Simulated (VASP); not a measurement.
These are PBE GGA, VASP's PBE PAW potentials (set 64) (plane waves; VASP) values and carry that method's errors.

The input files of a VASP run:

### POSCAR
```
MnSb
1.0
  1.9085934976  -3.3057810016   0.0000000000
  1.9085934976   3.3057810016   0.0000000000
  0.0000000000   0.0000000000   5.2295722263
Mn Sb
2 2
direct
  0.0000000000   0.0000000000   0.5000000000
  0.0000000000   0.0000000000   0.0000000000
  0.3333330000   0.6666670000   0.2500000000
  0.6666670000   0.3333330000   0.7500000000
```

KPOINTS:
```
Automatic mesh
0
Gamma
9 9 6
0 0 0
```

INCAR:
```
# general
SYSTEM =MnSb
PREC   =Accurate
ENCUT  =500   # plane-wave cut-off (eV)
LREAL  =.False.   # projection in real space or not
LASPH  =.True.

# electronic loop
EDIFF  =1E-6
NELM   =100   # most electronic steps
ALGO   =Normal
LMAXMIX=4

# smearing
ISMEAR =1   # Methfessel-Paxton
SIGMA  =0.1   # width (eV)

# functional
GGA    =PE   # PBE

# spin
ISPIN  =2   # spin-polarised
MAGMOM =2*3.2 2*-0.1

# ions
IBRION =2
NSW    =40   # most ionic steps
ISIF   =3
EDIFFG =-0.02   # ionic stop
PSTRESS=200   # kbar

# output
LWAVE  =.False.
LCHARG =.False.
LORBIT =10
```

POTCAR, in this order: Mn_pv Sb (PBE.64 set). Program: vasp_std.

Unless said otherwise, spin-orbit coupling is left out, though it shifts the bands of the heavy elements here.

Task: What does the run give for the energy per atom (σ→0), cell moment, pressure, band gap (on the k-mesh)?

Result: 
```json
{
 "energy per atom (σ→0)": "-6.407 eV/atom",
 "cell_moment": "4.51 μB",
 "band gap (on the k-mesh)": "none (metal, semimetal or under 0.01 eV)",
 "pressure": "198.4 kbar"
}
```

**OSZICAR**
```
...
DAV:   9    -0.256285223432E+02    0.16579E-01   -0.86101E-02  5246   0.291E+00    0.600E-01
DAV:  10    -0.256291197777E+02   -0.59743E-03   -0.45773E-03  5035   0.622E-01    0.323E-01
DAV:  11    -0.256293292579E+02   -0.20948E-03   -0.65713E-04  5338   0.207E-01    0.112E-01
DAV:  12    -0.256293523342E+02   -0.23076E-04   -0.12901E-04  5002   0.875E-02    0.525E-02
DAV:  13    -0.256293453661E+02    0.69681E-05   -0.20196E-05  5437   0.333E-02    0.196E-02
DAV:  14    -0.256293465008E+02   -0.11347E-05   -0.36160E-06  4548   0.163E-02    0.710E-03
DAV:  15    -0.256293461854E+02    0.31545E-06   -0.66511E-07  2473   0.846E-03
   1 F= -.17391701E+02 E0= -.17391337E+02  d E =-.173917E+02  mag=     4.5062
```

The compound is MnSb in the NiAs type structure. It was relaxed first under an external pressure of 20 GPa.
